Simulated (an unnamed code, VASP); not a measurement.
## Mo2C: VASP beside the unnamed code

Aim: how closely do two programs agree when they are given the same cell, functional and k mesh? The cell is taken from a series of runs on this material, whose earlier steps may have relaxed, scaled, displaced or heated it; both programs get it as it stands.

Program: the unnamed code. Level of theory: plane waves, with VASP 6.6.1 beside it; PBEsol. Results are calculated unless marked as measured.

### Step 1. The starting structure

The cell holds 3 atoms: 1 C and 2 Mo. Cell: a = 2.989 Å, b = 2.989 Å, c = 28.600 Å, α = 90.0°, β = 90.0°, γ = 120.0°. Vacuum lies along c.

### Step 2. The unnamed code: zone-centre phonons, PBEsol

The unnamed code runs on its PAW soft_1 files.

Second derivatives magnify differences that forces hide, and they need a tight electronic threshold.

File input.yaml:

```yaml
crystal:
  lattice:
    - [2.9894979163, 0.0, 0.0]
    - [-1.4947489582, 2.5889811401, 0.0]
    - [0.0, 0.0, 28.6]
  atoms:
    - { symbol: C, position: [0.0, 0.0, 0.3496503497] }
    - { symbol: Mo, position: [0.3333333333, 0.6666666667, 0.3895776778] }
    - { symbol: Mo, position: [0.6666666667, 0.3333333333, 0.3097230216] }
  periodic: [true, true, false]
kpoints:
  mp_grid: { grid: [18, 18, 1] }
hamiltonian:
  xc: pbesol
  pseudopotentials: { kind: paw, paw: { folder: soft_1 }, xc_functional: pbe }
scf:
  occupations: { method: methfessel_paxton, width: 0.2 }
output:
  eigenvalues: true
phonons:
  method: dfpt
```

On the command line:

```bash
$ dft run input.yaml --threads 4 --pin off --max-ram 16384MiB --backend cpu --events-out ev --progress --plain --runs-dir out
```

Numbers of over 12 decimals in the logs are rounded to 6 here.

Output:

```text
Warning: crystal.symmetry: narrowed to the stabiliser of the run's FFT grids — unitary ops 12 → 6. A phonons.method: dfpt run fills in the rows of the dynamical matrix that it does not solve by its symmetry operations, which is exact only for operations that map its FFT grids onto themselves: filled in by any other, the frequencies could depend on the order in which like atoms are typed, or, by more than the grids' own error, on where the crystal sits among the grids' points. Excluded: 6 operations. The run can therefore solve more perturbations, solve them on more k-points, or both, and cost more. [rest of the remark cut]
Engine: dft, aarch64-unknown-linux-gnu
Pseudopotentials: kind: paw
Pseudopotential: C, paw, valence charge 4, recommended cutoff 420 eV (normal), soft_1/C.paw
Pseudopotential: Mo, paw, valence charge 14, recommended cutoff 420 eV (normal), soft_1/Mo.paw
Functional definition: PBEsol
  exchange = pbesol_x
  correlation = pbesol_c
Crystal: 3 atoms, lattice volume = 221.357 Å³
Basis set: ecut = 420 eV, 4199 PW (Γ), exchange–correlation on 40×40×384 points (8 copies of the dense FFT grid, shifted against one another)
Bands: 20, of which v1, the nominal top of the filled ones, is band 16 counted from 1 (15 counted from 0)
Symmetry: 12 space group operations
k-points: 91 of 324 (irreducible under 2 space group operations, time reversal used)
Non-local potential: C, projectors of the file, l = 0: 2, l = 1: 2, l = 2: 1
Non-local potential: Mo, projectors of the file, l = 0: 3, l = 1: 2, l = 2: 2, l = 3: 1
PAW form: soft (Blöchl's): semilocal exchange-correlation on the pseudo side does not see the compensation charge
PAW frozen core: C, regenerated for the run's functional, and the local potential with it (the file was generated under x = pbe(κ = 0.804, μ = 0.219515), c = pbe(β = 0.066725))
PAW frozen core: Mo, regenerated for the run's functional, and the local potential with it (the file was generated under x = pbe(κ = 0.804, μ = 0.219515), c = pbe(β = 0.066725))
PAW one-centre angular grid: C, 110 points (default); XC on 64 Gauss nodes
PAW one-centre angular grid: Mo, 590 points (default); XC on 64 Gauss nodes
Initial density: superposition of atomic densities (neutral atoms: chi_scale 0, normalization atom)
Initial wavefunctions: pseudopotential atomic-orbital guess
Functional: x = pbesol(κ = 0.804, μ = 0.123457), c = pbesol(β = 0.046)
SCF iter   1: F=—  HF=-10044.285961 eV  |F-HF|=—  |Δ(HF+E_count)|=         —  Δρ=7.12e-2  dr2=2.22e1  ethr=3.10e-3  ⟨swp⟩=11.8  Hψ=33180  notcnv=0
automatic band count: the SCF goes on with 24 bands, as 20 were too few: they end inside the smearing window of the response
preconditioner: auto → LDOS  [metal: Δε(μ)=0.033 eV  Ē_g=9.217 eV  σ=0.200 eV  W_gap=0.14  n_scr=16 (ndim 8)  ℏωp=10.0 eV  f_vac=0.750  D(μ)=3.45/eV (n_scr^D=14)  β→1.0]
SCF iter   2: F=—  HF=-10039.834359 eV  |F-HF|=—  |Δ(HF+E_count)|=    4.45e0  S|Δr|=    0.00e0  Δρ=3.20e-2  dr2=3.48e0  ethr=3.10e-3  ⟨swp⟩=5.5  Hψ=7643  notcnv=0  defer=219
SCF iter   3: F=—  HF=-10039.205307 eV  |F-HF|=—  |Δ(HF+E_count)|=   6.29e-1  S|Δr|=    0.00e0  Δρ=8.74e-3  dr2=3.21e-1  ethr=3.10e-3  ⟨swp⟩=4.7  Hψ=7072  notcnv=0  defer=192
SCF iter   4: F=—  HF=-10039.121531 eV  |F-HF|=—  |Δ(HF+E_count)|=   8.38e-2  S|Δr|=    0.00e0  Δρ=2.03e-3  dr2=9.60e-3  ethr=1.00e-3  ⟨swp⟩=3.4  Hψ=5306  notcnv=0  defer=196
SCF iter   5: F=—  HF=-10039.122805 eV  |F-HF|=—  |Δ(HF+E_count)|=   1.27e-3  S|Δr|=    0.00e0  Δρ=5.12e-4  dr2=5.59e-4  ethr=3.00e-5  ⟨swp⟩=3.9  Hψ=4953  notcnv=0  defer=196
SCF iter   6: F=—  HF=-10039.122948 eV  |F-HF|=—  |Δ(HF+E_count)|=   1.43e-4  S|Δr|=    0.00e0  Δρ=1.30e-4  dr2=4.82e-5  ethr=1.75e-6  ⟨swp⟩=3.6  Hψ=4156  notcnv=0  defer=196
SCF iter   7: F=—  HF=-10039.122972 eV  |F-HF|=—  |Δ(HF+E_count)|=   2.43e-5  S|Δr|=    0.00e0  Δρ=3.75e-5  dr2=7.11e-6  ethr=1.51e-7  ⟨swp⟩=3.6  Hψ=3984  notcnv=0  defer=196
SCF iter   8: F=—  HF=-10039.122979 eV  |F-HF|=—  |Δ(HF+E_count)|=   6.64e-6  S|Δr|=    0.00e0  Δρ=1.20e-5  dr2=7.39e-7  ethr=2.22e-8  ⟨swp⟩=3.7  Hψ=3821  notcnv=0  defer=196
SCF iter   9: F=—  HF=-10039.123116 eV  |F-HF|=—  |Δ(HF+E_count)|=   1.37e-4  S|Δr|=    0.00e0  Δρ=3.73e-6  dr2=3.60e-8  ethr=2.31e-9  ⟨swp⟩=3.9  Hψ=4681  notcnv=0  defer=196
SCF iter  10: F=—  HF=-10039.123116 eV  |F-HF|=—  |Δ(HF+E_count)|=   4.64e-8  S|Δr|=    0.00e0  Δρ=5.11e-7  dr2=9.06e-10  ethr=1.12e-10  ⟨swp⟩=4.1  Hψ=4880  notcnv=0  defer=196
SCF iter  11: F=—  HF=-10039.123116 eV  |F-HF|=—  |Δ(HF+E_count)|=   4.91e-9  S|Δr|=    0.00e0  Δρ=1.03e-7  dr2=4.05e-11  ethr=2.83e-12  ⟨swp⟩=3.8  Hψ=4486  notcnv=0  defer=196
SCF iter  12: F=-10039.123116 eV  HF=-10039.123116 eV  |F-HF|=1.00e-10  |Δ(HF+E_count)|=  4.17e-10  S|Δr|=    0.00e0  Δρ=4.88e-8  dr2=5.08e-12  ethr=1.00e-12  ⟨swp⟩=25.8  Hψ=22123  notcnv=0
SCF 1 converged in 12 iterations: F = -10039.123116 eV  dr2 = 5.08e-12
  greatest PAW one-centre occupation: 0.999 electrons in one spin orbital (limit 2), on the Mo atom at site 2 (counted from 0), in its partial waves of l = 0
DFPT response loops at Γ: preconditioner auto → none (partly filled bands, converged f_vac=0.755); β = 0.50; Broyden in place of MSR1
SCF converged after 12 iterations
Stability not checked: this state was not tested for a lower state beside it, because cold or Methfessel-Paxton smearing, or corrected tetrahedra, fill the levels in a way that the test cannot read (fill_not_monotonic; see scf.lower_state_search)
Free energy (F): -10039.123116 eV
Harris-Foulkes:  -10039.123116 eV  (|F-HF|=1.00e-10)
Internal energy: -10039.121401 eV  (E = F + TS)
E sigma→0 (E₀):  -10039.122687 eV
Entropy (-TS):   -0.001715 eV (-0.572 meV/atom)
Fermi energy:    -4.917250 eV
--- Per-component energies (eV) ---
  E_band       = -898.779231
  E_kinetic    = 930.500002
  E_local      = -71309.776253  (includes V_loc(G=0)·N_el)
  E_nonlocal   = 325.255048
  E_hartree    = 34989.295742
  E_xc         = -395.463701
  E_vxc        = -494.002278  (∫ρ·V_xc dr)
  E_paw        = -6404.708962  (= ΣΔE_a)
  E_vpaw       = -329.347409  (= ΣTr[D̂ρ^β])
  E_aug_tail   = 0.000123  (compensation charges beyond the density's cutoff)
  E_ewald      = 31825.336900
  E_core_change = 0.439700  (= ΣΔE_core)
  E_smearing   = -0.001715  (= −TS)
  E_closure    = -0.000000  (closes the sum)
  Σ components = -10039.123116   (vs F -10039.123116, Δ=0.00e0)
--- Band table (eV; the first three rows and the last of 91) ---
  k-point 0: bands = [... 12 lower, -6.8511, -6.4269, -6.4269, -5.6710, -5.6173, -4.7939, -4.7939, -3.5888, ... 4 higher]
  k-point 1: bands = [... 12 lower, -6.8446, -6.5929, -6.3618, -5.7031, -5.5623, -4.8269, -4.8145, -3.5242, ... 4 higher]
  k-point 2: bands = [... 12 lower, -7.0209, -6.7462, -6.1755, -5.9567, -5.4361, -4.8616, -4.7059, -3.3815, ... 4 higher]
  k-point 90: bands = [... 12 lower, -7.7368, -6.9880, -6.2176, -5.1020, -4.1081, -3.2407, -2.5213, -2.3901, ... 4 higher]
  ° read free of the cell's end (the report's vacuum.weakly_bound_levels)
--- Phonons (Γ-DFPT): 6 representative perturbations + reference, on 91 of 324 k-points (Σ response iterations 35) ---
  ASR residual: 1.285e-4 → 0.000e0 eV/Å²; symmetrization residual: 1.496e-5 eV/Å²
  The last average, over the group as it would stand without the narrowing to the FFT grids, took up to 2.805e-7 eV/Å² of the zone centre's force constants
  ASR residual per site (eV/Å²): 1.29e-4 3.52e-5 3.46e-5
  Γ frequencies (cm⁻¹): 0.00 0.00 0.00 164.37 164.37 240.47 646.80 646.80 655.58
  non-analytic LO–TO correction: not included (Born effective charges unavailable; polar crystals: no LO–TO splitting at Γ)
```

Elapsed: 79 s, on 4 threads of Arm Neoverse V2, shared host; peak memory 1.5 GiB.

Reading the cycles: dr2 is the Hartree energy of the density residual (eV), the measure of convergence; HF is the Harris–Foulkes estimate of the energy, which meets the free energy F at convergence.

(Continued in part 2 of 2.)

[Lines on the potential files, build, host, timing and source positions are cut from VASP's logs without a mark.]

[Logs are printed without paths, hosts, clocks, repeated set-up lines and the standing remarks that a program may print on its own settings, such as how far it seeks lower states.]

[Hosts, paths, dates, database ids (printed as entryN), source tags and the programs' standing remarks are cut or masked in the printed files.]

[VASP runs that did not converge can be left out without a line of their own.]
